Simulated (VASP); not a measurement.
PbO (litharge) is relaxed at rising pressure, each step from the one before. Symmetry mostly holds the structure type, and other phases were not tried. The mesh follows the cell, and a change of mesh leaves a small step in the series.

```cif
data_O2Pb2
_chemical_formula_sum 'Pb2 O2'
_space_group_name_H-M_alt 'P4/nmm :1'
_space_group_IT_number 129
_space_group_name_Hall 'P 4ab 2ab -1ab'
_cell_length_a 3.94339
_cell_length_b 3.94339
_cell_length_c 4.88471
_cell_angle_alpha 90.000
_cell_angle_beta 90.000
_cell_angle_gamma 90.000
loop_
_space_group_symop_operation_xyz
  'x, y, z'
  '-y+1/2, x+1/2, z'
  '-x, -y, z'
  'y+1/2, -x+1/2, z'
  'x+1/2, -y+1/2, -z'
  '-y, -x, -z'
  '-x+1/2, y+1/2, -z'
  'y, x, -z'
  '-x+1/2, -y+1/2, -z'
  'y, -x, -z'
  'x+1/2, y+1/2, -z'
  '-y, x, -z'
  '-x, y, z'
  'y+1/2, x+1/2, z'
  'x, -y, z'
  '-y+1/2, -x+1/2, z'
loop_
_atom_site_label
_atom_site_type_symbol
_atom_site_symmetry_multiplicity
_atom_site_Wyckoff_symbol
_atom_site_fract_x
_atom_site_fract_y
_atom_site_fract_z
_atom_site_occupancy
Pb1 Pb 2 c 0.00000 0.50000 0.24194 1
O1 O 2 a 0.00000 0.00000 0.00000 1
```

Computed with LDA (Ceperley-Alder, Perdew-Zunger), VASP's LDA PAW potentials (set 64) (plane waves; VASP). Run with 620 eV cut-off, Γ-centred meshes (listed by pressure below), Gaussian smearing of 0.050 eV up to 20 GPa and first-order Methfessel–Paxton smearing of 0.1 eV at 30 and 45 GPa, potentials Pb_d O.

```json
[
 {"P (GPa)": "0", "V (Å³/atom)": "18.99", "H − H(0) (eV/atom)": "0.000", "space group": "P4/nmm", "k-mesh": "6×6×5"},
 {"P (GPa)": "5", "V (Å³/atom)": "16.82", "H − H(0) (eV/atom)": "0.556", "space group": "P4/nmm", "k-mesh": "6×6×5"},
 {"P (GPa)": "10", "V (Å³/atom)": "15.70", "H − H(0) (eV/atom)": "1.063", "space group": "P4/nmm", "k-mesh": "6×6×6"},
 {"P (GPa)": "20", "V (Å³/atom)": "14.31", "H − H(0) (eV/atom)": "1.998", "space group": "P4/nmm", "k-mesh": "6×6×6"},
 {"P (GPa)": "30", "V (Å³/atom)": "13.44", "H − H(0) (eV/atom)": "2.864", "space group": "P4/nmm", "k-mesh": "8×8×9"},
 {"P (GPa)": "45", "V (Å³/atom)": "12.54", "H − H(0) (eV/atom)": "4.078", "space group": "P4/nmm", "k-mesh": "8×8×9"}
]
```

Pressures at which the relaxation failed are left out.
